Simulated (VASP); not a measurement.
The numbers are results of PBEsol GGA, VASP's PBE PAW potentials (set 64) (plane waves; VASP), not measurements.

VASP input:

### INCAR
```
EDIFF = 1E-6   # SCF stop (eV)
LWAVE = .FALSE.
LDIPOL = .TRUE.
DIPOL = 0.5 0.5 0.5
LORBIT = 11   # lm-projected
PREC = Normal
ALGO = Normal   # blocked Davidson
ISMEAR = 0   # Gaussian
LMAXMIX = 4   # l cut-off of mixed one-centre charges
SIGMA = 0.05   # width (eV)
NELM = 100   # most electronic steps
ENCUT = 450   # plane-wave cut-off (eV)
LVHAR = .TRUE.
GGA = PS
IDIPOL = 3
LCHARG = .FALSE.
LREAL = Auto
LASPH = .TRUE.
SYSTEM = ZnF2(110) slab
NELMIN = 4
```

**KPOINTS**
```
Automatic mesh
0
Gamma
6 3 1
0 0 0
```

### POSCAR
```
ZnF2(110) slab
1
    3.1427542821     0.0000000000     0.0000000000
    0.0000000000     6.6779716626     0.0000000000
    0.0000000000     0.0000000000    25.0872942961
F Zn
12 6
Direct
  0.0000000000   0.5000000000   0.3167588440
  0.0000000000   0.0000000000   0.4479547386
  0.5000000000   0.8154925306   0.3607538773
  0.5000000000   0.1845074694   0.3607538773
  0.0000000000   0.5000000000   0.4194807227
  0.0000000000   0.5000000000   0.5805192773
  0.5000000000   0.3003568100   0.5000000000
  0.5000000000   0.6996431900   0.5000000000
  0.0000000000   0.0000000000   0.5520452614
  0.5000000000   0.8154925306   0.6392461227
  0.5000000000   0.1845074694   0.6392461227
  0.0000000000   0.5000000000   0.6832411560
  0.0000000000   0.0000000000   0.3692397394
  0.5000000000   0.5000000000   0.3621186678
  0.0000000000   0.5000000000   0.5000000000
  0.5000000000   0.0000000000   0.5000000000
  0.0000000000   0.0000000000   0.6307602606
  0.5000000000   0.5000000000   0.6378813322
```

POTCAR, in this order: F Zn (PBE.64 set). Program: vasp_std. Read from the step before: WAVECAR.

The resulting files:

OSZICAR:
```
       N       E                     dE             d eps       ncg     rms          rms(c)
DAV:   1    -0.728836189262E+02   -0.72884E+02   -0.11381E-05  1984   0.687E-02    0.414E-03
DAV:   2    -0.728836189174E+02    0.87457E-08   -0.59068E-06  1635   0.336E-02    0.244E-03
DAV:   3    -0.728836188058E+02    0.11164E-06   -0.88985E-07  1033   0.813E-03    0.108E-03
DAV:   4    -0.728836187551E+02    0.50681E-07   -0.35200E-07   963   0.693E-03
   1 F= -.72883619E+02 E0= -.72883619E+02  d E =-.132578E-16
```

**OUTCAR**
```
------------------------ aborting loop because EDIFF is reached ----------------------------------------
  FORCE on cell =-STRESS in cart. coord.  units (eV):
  Direction    XX          YY          ZZ          XY          YZ          ZX
  --------------------------------------------------------------------------------------
  Total       -6.9773492     -3.0579825     -3.8623130      0.0000000      0.0000000      0.0000000
  in kB      -21.2320640     -9.3054365    -11.7530132      0.0000000      0.0000000      0.0000000
  external PRESSURE =     -14.0968379 kB  Pullay stress =       0.0000000 kB
  volume of cell :      526.51
      direct lattice vectors                 reciprocal lattice vectors
     3.142754282  0.000000000  0.000000000     0.318192232  0.000000000  0.000000000
     0.000000000  6.677971663  0.000000000     0.000000000  0.149746068  0.000000000
     0.000000000  0.000000000 25.087294296     0.000000000  0.000000000  0.039860815
 POSITION                                       TOTAL-FORCE (eV/Angst)
 -----------------------------------------------------------------------------------
      0.00000      3.33899      7.94662        -0.000000      0.000000     -0.009806
      0.00000      0.00000     11.23797        -0.000000      0.000000      0.013543
      1.57138      5.44584      9.05034        -0.000000     -0.001453     -0.013505
      1.57138      1.23214      9.05034        -0.000000      0.001453     -0.013505
      0.00000      3.33899     10.52364         0.000000      0.000000     -0.025915
      0.00000      3.33899     14.56366        -0.000000      0.000000      0.025915
      1.57138      2.00577     12.54365        -0.000000     -0.007867      0.000000
      1.57138      4.67220     12.54365         0.000000      0.007867      0.000000
      0.00000      0.00000     13.84932        -0.000000     -0.000000     -0.013543
      1.57138      5.44584     16.03696        -0.000000     -0.001453      0.013505
      1.57138      1.23214     16.03696        -0.000000      0.001453      0.013505
      0.00000      3.33899     17.14067         0.000000      0.000000      0.009806
      0.00000      0.00000      9.26323        -0.000000     -0.000000      0.003422
      1.57138      3.33899      9.08458        -0.000000      0.000000     -0.006840
      0.00000      3.33899     12.54365        -0.000000      0.000000      0.000000
      1.57138      0.00000     12.54365        -0.000000      0.000000      0.000000
      0.00000      0.00000     15.82407         0.000000      0.000000     -0.003422
      1.57138      3.33899     16.00272        -0.000000      0.000000      0.006840
 -----------------------------------------------------------------------------------
    total drift:                                0.000000      0.000000      0.000000
  FREE ENERGIE OF THE ION-ELECTRON SYSTEM (eV)
  ---------------------------------------------------
  free  energy   TOTEN  =       -72.8836187551 eV

  energy  without entropy=      -72.8836187551  energy(sigma->0) =      -72.88361876

 total charge

# of ion       s       p       d       tot
------------------------------------------
    1        1.748   4.341   0.000   6.089
    2        1.747   4.358   0.000   6.105
    3        1.748   4.343   0.000   6.091
    4        1.748   4.343   0.000   6.091
    5        1.747   4.336   0.000   6.082
    6        1.747   4.336   0.000   6.082
    7        1.746   4.350   0.000   6.097
    8        1.746   4.350   0.000   6.097
    9        1.747   4.358   0.000   6.105
   10        1.748   4.343   0.000   6.091
   11        1.748   4.343   0.000   6.091
   12        1.748   4.341   0.000   6.089
   13        0.353   0.362   9.929  10.644
   14        0.351   0.361   9.936  10.648
   15        0.338   0.353   9.940  10.631
   16        0.343   0.368   9.950  10.661
   17        0.353   0.362   9.929  10.644
   18        0.351   0.361   9.936  10.648
--------------------------------------------------
tot         23.055  54.311  59.620 136.986
```
(Selected blocks of OUTCAR.)

At this cut-off the stress carries a Pulay error, which pulls relaxed volumes low.

The cell is a thin slab with vacuum, built from ZnF2 (rutile): (110) face.
